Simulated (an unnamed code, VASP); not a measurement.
## One calculation of AlGaTe2, two programs

```
CELL_PARAMETERS angstrom
0.00000 6.22117 0.00000
6.22117 0.00000 0.00000
3.11058 3.11058 -5.84469
ATOMIC_POSITIONS crystal
Al 0.50000 0.50000 0.00000
Al 0.25000 0.75000 0.50000
Ga 0.00000 0.00000 0.00000
Ga 0.75000 0.25000 0.50000
Te 0.37500 0.38500 0.75000
Te 0.61500 0.12500 0.25000
Te 0.87500 0.86500 0.75000
Te 0.13500 0.62500 0.25000
```

The cell was built by a generator and needn't be a form met in nature.

Alike in both runs: task single point; functional r2SCAN; k mesh 4 × 4 × 4; no spin polarisation.

```csv
,VASP,unnamed code
version,VASP 6.6.1,unnamed code
potentials or method,"VASP PAW PBE potentials, release 64 (Al, Ga_d, Te)",PAW plane waves
plane-wave cutoff (eV),520,500
occupations,"fermi-dirac, width 0.1 eV",fermi-dirac
valence electrons in the cell,56,96
```

|  | VASP | unnamed code | unnamed code less VASP |
| --- | --- | --- | --- |
| gap on the k mesh at the Fermi level (eV) | none | none | - |
| pressure (GPa) | 8.5 | 8.5 | +0.01 |
| largest component of the traceless stress (GPa) | 2.14 | 2.15 | +0.004 |
| rms of the force components (eV/Å) | 0.418 | 0.416 | -0.0014 |

Atom by atom the forces differ by 0.001 eV/Å (rms over components). A gap of «none» marks a metal or a gap that the smearing closes. The two sets of potentials don't hold the same shells in valence.

Caveats: the PAW data sets were made with another functional, which shifts forces and pressure a little (VASP). The runs have no spin-orbit coupling, so splittings on Te are missing.
